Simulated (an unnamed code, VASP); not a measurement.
SbAs: VASP beside the unnamed code

Contents of INCAR:

```
ALGO     = Fast           # electronic algorithm
DIPOL    = 0.5 0.5 0.396
EDIFF    = 1E-6           # SCF threshold, eV
ENCUT    = 520            # plane-wave cutoff, eV
GGA      = PE             # functional
IDIPOL   = 3            
ISIF     = 2              # what is computed and relaxed
ISMEAR   = 0              # smearing method
IVDW     = 12             # dispersion correction
LASPH    = T              # aspherical terms in the spheres
LCHARG   = F              # write CHGCAR
LDIPOL   = T            
LREAL    = F              # projectors in reciprocal space
LWAVE    = F              # write WAVECAR
NBANDS   = 18             # bands
NELM     = 100            # most SCF steps
PREC     = Accurate       # precision mode
SIGMA    = 0.05           # smearing width, eV
```

File KPOINTS:

```
k-points
0
Gamma
  9 9 1
```

File POSCAR:

```
SbAs
1.0
    3.8235740955      0.0000000000      0.0000000000
   -1.9117870477      3.3113122999      0.0000000000
    0.0000000000      0.0000000000     20.5389605905
As Sb
2 2
Direct
    0.3333333333      0.6666666667      0.2930761890
    0.0000000000      1.1666666667      0.5730066299
    0.6666666667      0.3333333333      0.2190957999
    0.3333333333      0.8333333333      0.4990262409
```

Input for the unnamed code:

```yaml
crystal:
  lattice:
    - [3.8235740955, 0.0, 0.0]
    - [-1.9117870477, 3.3113122999, 0.0]
    - [0.0, 0.0, 20.5389605905]
  atoms:
    - { symbol: As, position: [0.3333333333, 0.6666666667, 0.293076189] }
    - { symbol: Sb, position: [0.6666666667, 0.3333333333, 0.2190957999] }
    - { symbol: As, position: [0.0, 1.1666666667, 0.5730066299] }
    - { symbol: Sb, position: [0.3333333333, 0.8333333333, 0.4990262409] }
basis:
  ecutwfc: 420
kpoints:
  mp_grid: { grid: [9, 9, 1] }
hamiltonian:
  xc: pbe
  dispersion: d3bj
scf:
  occupations: { method: gaussian, width: 0.05 }
output:
  forces: true
  eigenvalues: true
efield:
  axis: 3
  dipole_correction: true
  ramp_width: 0.04
```

Alike in both runs: task single point; functional PBE; dispersion D3(BJ); k mesh 9 × 9 × 1; occupations gaussian, width 0.05 eV; no spin polarisation.

|  | VASP | unnamed code |
| --- | --- | --- |
| version | VASP 6.6.1 | unnamed code |
| potentials or method | VASP PAW PBE potentials, release 64 (As, Sb) | scalar-relativistic, plane waves, PAW |
| plane-wave cutoff (eV) | 520 | 420 |
| valence electrons in the cell | 20 | 60 |

VASP gave:

| Item | Value |
| --- | --- |
| gap on the k mesh at the Fermi level (eV) | 1.06 |
| least direct gap on the mesh (eV) | 1.52 |
| rms of the force components (eV/Å) | 0.068 |

Question: What did the unnamed code give for the same quantities?

Answer: gap on the k mesh at the Fermi level (eV): 1.04; least direct gap on the mesh (eV): 1.53; rms of the force components (eV/Å): 0.027.

The functional is the same, so the differences come from potentials, cutoffs and numerics. The two sets of potentials don't hold the same shells in valence.

Caveats: spin-orbit coupling is left out, which moves the levels of the heavy elements.

Run times:

- unnamed code: 42 s of wall time on 1 thread of an Arm Neoverse V1, started by `dft run input.yaml --threads 1 --pin off --max-ram 3072MiB --backend cpu --events-out ev --progress --plain --runs-dir out`.

Each run was timed once on a host shared with other jobs, which can slow it. A run may also have computed things that aren't shown. The unnamed code was a development build.
